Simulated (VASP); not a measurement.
Na$_{2}$Te (space group Fm-3m): the formation energy from VASP (plane waves, PAW) at several levels of theory. The references are the elements' solids at the same level; no temperature or zero-point terms are added. Spin-orbit coupling is left out.

```json
[
 {"level": "LDA", "formation energy (eV/atom)": "-0.927"},
 {"level": "PBEsol", "formation energy (eV/atom)": "-0.900"},
 {"level": "r2SCAN", "formation energy (eV/atom)": "-1.135"}
]
```

The cell of the LDA run:

Na₂Te is taken in the cubic space group Fm-3m (No. 225), the anti-fluorite structure, Pearson symbol cF12. Conventional cell: a = 7.110 Å, b = 7.110 Å, c = 7.110 Å, α = 90.00°, β = 90.00°, γ = 90.00°. Na on 8c is surrounded by 4 Te at 3.079 Å (tetrahedral). Te on 4a has 8 Na at 3.079 Å (cubic). (Neighbours: up to the widest gap in distance over summed covalent radii, below 1.35, at either atom; cation-cation and far metal-metal contacts left out.)
(The calculation used a cell of 3 atoms; values per cell refer to that cell.)

Only levels that ran to the end are used. Left out are those held back, those with too coarse a band path, GW runs whose mesh misses a band edge, hybrids' fits of cells that aren't cubic and levels without matching references; a question may draw on a part of the rest.
